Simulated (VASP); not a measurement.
# SrScO3 (Pm-3m) in VASP: single point with PBEsol

Aim: the single point of SrScO3 with PBEsol.

Everything below comes from runs of VASP 6.6.1. Logs are shortened: lines on timing, memory, paths and dates and some standing lists are left out, and cuts for length are marked.

## 1. The cell of the first run

Symmetry: Pm-3m, No. 221, cubic system. The conventional cell has a = 4.075 Å, b = 4.075 Å, c = 4.075 Å, α = 90.00°, β = 90.00°, γ = 90.00°. Sr (site symmetry m-3m) has 12 O at 2.88 Å and 8 Sc at 3.53 Å within 3.8 Å. Sc (site symmetry m-3m) has 6 O at 2.04 Å within 2.7 Å. O (site symmetry 4/mmm) has 2 Sc at 2.04 Å within 2.7 Å.

## 2. Single point, PBEsol

Contents of INCAR:

```
PREC = Accurate ; ENCUT = 600
EDIFF = 1E-6 ; ISMEAR = 0
SIGMA = 0.1 ; LREAL = F
LASPH = T ; NELM = 120
ALGO = Normal ; ISIF = 2
LWAVE = F ; LCHARG = F
GGA = PS ; NBANDS = 28
GGA_COMPAT = F
```

Contents of KPOINTS:

```
Automatic mesh
0
Gamma
  6 6 6
```

Contents of POSCAR:

```
SrScO3
1.0
    4.0753193710      0.0000000000      0.0000000000
    0.0000000000      4.0753193710      0.0000000000
    0.0000000000      0.0000000000      4.0753193710
Sr Sc O
1 1 3
Direct
    0.0000000000      0.0000000000      0.0000000000
    0.5000000000      0.5000000000      0.5000000000
    0.5000000000      0.5000000000      0.0000000000
    0.0000000000      0.5000000000      0.5000000000
    0.5000000000      0.0000000000      0.5000000000
```

Potentials or basis: VASP PAW PBE potentials, release 64 (Sr_sv, Sc_sv, O).

On the command line:

```sh
$ cat potpaw_PBE.64/Sr_sv/POTCAR potpaw_PBE.64/Sc_sv/POTCAR potpaw_PBE.64/O/POTCAR > POTCAR
$ mpirun -np 1 vasp_std > vasp.out
```

OUTCAR:

```text
PREC = Accurate
   ENCUT = 600
   EDIFF = 1E-6
   ISMEAR = 0
   LREAL = F
   LASPH = T
   NELM = 120
   ISIF = 2
   GGA = PS

 ion  position               nearest neighbor table
   1  0.000  0.000  0.000-   3 2.88   4 2.88   5 2.88   4 2.88   5 2.88   3 2.88   4 2.88   4 2.88
                             3 2.88   5 2.88   5 2.88   3 2.88   2 3.53   2 3.53   2 3.53   2 3.53
   2  0.500  0.500  0.500-   3 2.04   4 2.04   5 2.04   3 2.04   5 2.04   4 2.04   1 3.53   1 3.53
                             1 3.53   1 3.53   1 3.53   1 3.53   1 3.53   1 3.53
   3  0.500  0.500  0.000-   2 2.04   2 2.04   1 2.88   1 2.88   1 2.88   1 2.88
   4  0.000  0.500  0.500-   2 2.04   2 2.04   1 2.88   1 2.88   1 2.88   1 2.88
   5  0.500  0.000  0.500-   2 2.04   2 2.04   1 2.88   1 2.88   1 2.88   1 2.88

  LATTYP: Found a simple cubic cell.
 ALAT       =     4.0753193710

  Lattice vectors:

 A1 = (   4.0753193710,   0.0000000000,   0.0000000000)
 A2 = (   0.0000000000,   4.0753193710,   0.0000000000)
 A3 = (   0.0000000000,   0.0000000000,   4.0753193710)

Analysis of symmetry for initial positions (statically):
=====================================================================
 Subroutine PRICEL returns:
 Original cell was already a primitive cell.

 Routine SETGRP: Setting up the symmetry group for a
 simple cubic supercell.

 Subroutine GETGRP returns: Found 48 space group operations
 (whereof 48 operations were pure point group operations)
 out of a pool of 48 trial point group operations.

The static configuration has the point symmetry O_h .

Analysis of symmetry for dynamics (positions and initial velocities):
=====================================================================
 Subroutine PRICEL returns:
 Original cell was already a primitive cell.

 Routine SETGRP: Setting up the symmetry group for a
 simple cubic supercell.

 Subroutine GETGRP returns: Found 48 space group operations
 (whereof 48 operations were pure point group operations)
 out of a pool of 48 trial point group operations.

The dynamic configuration has the point symmetry O_h .

 Subroutine INISYM returns: Found 48 space group operations
 (whereof 48 operations are pure point group operations),
 and found     1 'primitive' translations

----------------------------------------------------------------------------------------

                                     Primitive cell

  volume of cell :      67.6838

  direct lattice vectors                    reciprocal lattice vectors
     4.075319371  0.000000000  0.000000000     0.245379542  0.000000000  0.000000000
     0.000000000  4.075319371  0.000000000     0.000000000  0.245379542  0.000000000
     0.000000000  0.000000000  4.075319371     0.000000000  0.000000000  0.245379542

  length of vectors
     4.075319371  4.075319371  4.075319371     0.245379542  0.245379542  0.245379542

  position of ions in fractional coordinates (direct lattice)
     0.000000000  0.000000000  0.000000000
     0.500000000  0.500000000  0.500000000
     0.500000000  0.500000000  0.000000000
     0.000000000  0.500000000  0.500000000
     0.500000000  0.000000000  0.500000000

  ion indices of the primitive-cell ions
   primitive index   ion index
                 1           1
                 2           2
                 3           3
                 4           4
                 5           5

----------------------------------------------------------------------------------------

 KPOINTS: Automatic mesh

Automatic generation of k-mesh.
 Grid dimensions read from file:
 generate k-points for:    6    6    6

 Generating k-lattice:

  Cartesian coordinates                     Fractional coordinates (reciprocal lattice)
     0.040896590  0.000000000  0.000000000     0.166666667  0.000000000  0.000000000
     0.000000000  0.040896590  0.000000000     0.000000000  0.166666667  0.000000000
     0.000000000  0.000000000  0.040896590     0.000000000  0.000000000  0.166666667

  Length of vectors
     0.040896590  0.040896590  0.040896590

  Shift w.r.t. Gamma in fractional coordinates (k-lattice)
     0.000000000  0.000000000  0.000000000

 Subroutine IBZKPT returns following result:
 ===========================================

 Found     20 irreducible k-points:

 Following reciprocal coordinates:
            Coordinates               Weight
  0.000000  0.000000  0.000000      1.000000
  0.166667  0.000000  0.000000      6.000000
  0.333333  0.000000  0.000000      6.000000
  0.500000  0.000000  0.000000      3.000000
  0.166667  0.166667  0.000000     12.000000
  0.333333  0.166667  0.000000     24.000000
[... 12 lines left out ...]
  0.500000  0.500000  0.333333      6.000000
  0.500000  0.500000  0.500000      1.000000
   k-points           NKPTS =     20   k-points in BZ     NKDIM =     20   number of bands    NBANDS=     28
   number of dos      NEDOS =    301   number of ions     NIONS =      5
   total plane-waves  NPLWV =  46656
   dimension x,y,z NGX =    36 NGY =   36 NGZ =   36
   dimension x,y,z NGXF=    72 NGYF=   72 NGZF=   72
   ions per type =               1   1   3
   NGX,Y,Z   is equivalent  to a cutoff of  14.69, 14.69, 14.69 a.u.
   NGXF,Y,Z  is equivalent  to a cutoff of  29.37, 29.37, 29.37 a.u.
 SYSTEM =  unknown system
   PREC   = accura    normal or accurate (medium, high low for compatibility)
   ISTART =      0    job   : 0-new  1-cont  2-samecut
   ICHARG =      2    charge: 1-file 2-atom 10-const
   ISPIN  =      1    spin polarized calculation?
   LNONCOLLINEAR =      F non collinear calculations
   LSORBIT =      F    spin-orbit coupling
   LASPH  =      T    aspherical Exc in radial PAW
   ENCUT  =  600.0 eV  44.10 Ry    6.64 a.u.   8.14  8.14  8.14*2*pi/ulx,y,z
   NELM   =    120;   NELMIN=  2; NELMDL= -5     # of ELM steps
   EDIFF  = 0.1E-05   stopping-criterion for ELM
   LREAL  =      F    real-space projection
   EDIFFG = 0.1E-04   stopping-criterion for IOM
   NSW    =      0    number of steps for IOM
   IBRION =     -1    ionic relax: 0-MD 1-quasi-New 2-CG
   NFREE  =      0    steps in history (QN), initial steepest desc. (CG)
   ISIF   =      2    stress and relaxation
   ISYM   =      2    0-nonsym 1-usesym 2-fastsym
   POTIM  = 0.5000    time-step for ionic-motion
   TEBEG  =    0.0;   TEEND  =   0.0 temperature during run
   PSTRESS=    0.0 pullay stress
   NELECT =      39.0000    total number of electrons
   NUPDOWN=      -1.0000    fix difference up-down
   EMIN   =  10.00;   EMAX   =-10.00  energy-range for DOS
   EFERMI =   0.00;   METHOD = LEGACY
   ISMEAR =     0;   SIGMA  =   0.10  broadening in eV -4-tet -1-fermi 0-gaus
   EFERMI_NEDOS =   21; number of points for ismear=-14 and -15
   IALGO  =     38    algorithm
   IMIX   =      4    mixing-type and parameters
     AMIX     =   0.40;   BMIX     =  1.00
     AMIX_MAG =   1.60;   BMIX_MAG =  1.00
  volume/ion in A,a.u.               =      13.54        91.35
  Fermi-wavevector in a.u.,A,eV,Ry     =   1.362285  2.574346 25.249979  1.855821
  Thomas-Fermi vector in A             =   2.488788
   LORBIT       =      0    0 simple, 1 ext, 2 COOP (PROOUT), +10 PAW based schemes
   GGA     = PS    functional components
   LHFCALC =     F    Hartree Fock is set to
   AEXX    =    0.0000 exact exchange contribution
   IVDW    =     0    specifies the selected vdW correction
   LEPSILON=     F    determine dielectric tensor
   LRPA    =     F    only Hartree local field effects (RPA)
 non-spin polarized calculation
 Gauss-broadening in eV      SIGMA  =   0.10
  energy-cutoff  :      600.00
  volume of cell :       67.68
 maximum number of plane-waves:      2301
 NGX is ok and might be reduce to    36
   NGX = 17   NGY = 17   NGZ = 17

 number of electron      38.9999993 magnetization

 Free energy of the ion-electron system (eV)
  ---------------------------------------------------
  ext. energy  EPLUGINS =         0.00000000
  ---------------------------------------------------
  free energy    TOTEN  =       -38.16084842 eV

  energy without entropy =      -38.13027664  energy(sigma->0) =      -38.14556253

 E-fermi :   1.7738     XC(G=0): -10.8345

 val. band max:        1.7662886072   @ k =   0.3333   0.0000   0.0000
 cond. band min:       1.7744551354   @ k =   0.1667   0.1667   0.0000
 fundamental gap:      0.0081665282
 Fermi energy:         1.7738071754

 k-point     1 :       0.0000    0.0000    0.0000
  band No.  band energies     occupation
      1     -44.0208      2.00000
      2     -30.9599      2.00000
      3     -22.9136      2.00000
      4     -22.9136      2.00000
      5     -22.9136      2.00000
      6     -14.5511      2.00000
[... 20 lines left out ...]
     27       9.5966      0.00000
     28       9.5966      0.00000

 k-point     2 :       0.1667    0.0000    0.0000
  band No.  band energies     occupation
      1     -44.0200      2.00000
      2     -30.9572      2.00000
      3     -22.9651      2.00000
      4     -22.9121      2.00000
      5     -22.9121      2.00000
      6     -14.5818      2.00000
[... 20 lines left out ...]
     27       9.5990      0.00000
     28      10.1554      0.00000

 k-point     3 :       0.3333    0.0000    0.0000
  band No.  band energies     occupation
      1     -44.0184      2.00000
      2     -30.9518      2.00000
      3     -23.0645      2.00000
      4     -22.9092      2.00000
      5     -22.9092      2.00000
      6     -14.7304      2.00000
[... 20 lines left out ...]
     27       9.6025      0.00000
     28       9.8831      0.00000

 k-point     4 :       0.5000    0.0000    0.0000
  band No.  band energies     occupation
      1     -44.0176      2.00000
      2     -30.9491      2.00000
      3     -23.1125      2.00000
      4     -22.9078      2.00000
      5     -22.9078      2.00000
      6     -14.8129      2.00000
[... 454 lines left out ...]
     27      10.4054      0.00000
     28      10.9412      0.00000

 k-point    19 :       0.5000    0.5000    0.3333
  band No.  band energies     occupation
      1     -44.0120      2.00000
      2     -30.9299      2.00000
      3     -23.1056      2.00000
      4     -23.1056      2.00000
      5     -23.0549      2.00000
      6     -13.5221      2.00000
[... 20 lines left out ...]
     27      10.6003      0.00000
     28      11.1788      0.00000

 k-point    20 :       0.5000    0.5000    0.5000
  band No.  band energies     occupation
      1     -44.0112      2.00000
      2     -30.9273      2.00000
      3     -23.1034      2.00000
      4     -23.1034      2.00000
      5     -23.1034      2.00000
      6     -13.2553      2.00000
[... 20 lines left out ...]
     27      11.0705      0.00000
     28      11.0961      0.00000

------------------------ aborting loop because EDIFF is reached ----------------------------------------

  FORCE on cell =-STRESS in cart. coord.  units (eV):
  Direction    XX          YY          ZZ          XY          YZ          ZX
  --------------------------------------------------------------------------------------
  -------------------------------------------------------------------------------------
  Total        0.2679913      0.2679913      0.2679913      0.0000000     -0.0000000      0.0000000
  in kB        6.3437533      6.3437533      6.3437533      0.0000000     -0.0000000      0.0000000
  external PRESSURE =       6.3437533 kB  Pullay stress =       0.0000000 kB

 VOLUME and BASIS-vectors are now :
 -----------------------------------------------------------------------------
  energy-cutoff  :      600.00
  volume of cell :       67.68
      direct lattice vectors                 reciprocal lattice vectors
     4.075319371  0.000000000  0.000000000     0.245379542  0.000000000  0.000000000
     0.000000000  4.075319371  0.000000000     0.000000000  0.245379542  0.000000000
     0.000000000  0.000000000  4.075319371     0.000000000  0.000000000  0.245379542

 POSITION                                       TOTAL-FORCE (eV/Angst)
 -----------------------------------------------------------------------------------
      0.00000      0.00000      0.00000         0.000000      0.000000      0.000000
      2.03766      2.03766      2.03766         0.000000      0.000000      0.000000
      2.03766      2.03766      0.00000         0.000000      0.000000      0.000000
      0.00000      2.03766      2.03766         0.000000      0.000000      0.000000
      2.03766      0.00000      2.03766         0.000000      0.000000      0.000000
 -----------------------------------------------------------------------------------
    total drift:                                0.000000      0.000000      0.000000

  FREE ENERGIE OF THE ION-ELECTRON SYSTEM (eV)
  ---------------------------------------------------
  free  energy   TOTEN  =       -38.1608484184 eV

  energy  without entropy=      -38.1302766378  energy(sigma->0) =      -38.14556253
```

Wall time 50 s (1 thread of Intel Xeon 8481C, shared host); peak memory 0.23 GiB.

Results:

```yaml
Free_energy: -38.1608 eV
Pressure: 0.6 GPa
Band_gap_on_the_k_mesh: zero (an odd number of electrons rules out a gap without spin polarisation)
```

Caveat: the PAW data sets were made with another functional, which shifts forces and pressure a little; an odd number of electrons without spin polarisation forces a metal; a magnetic or distorted state may lie lower.
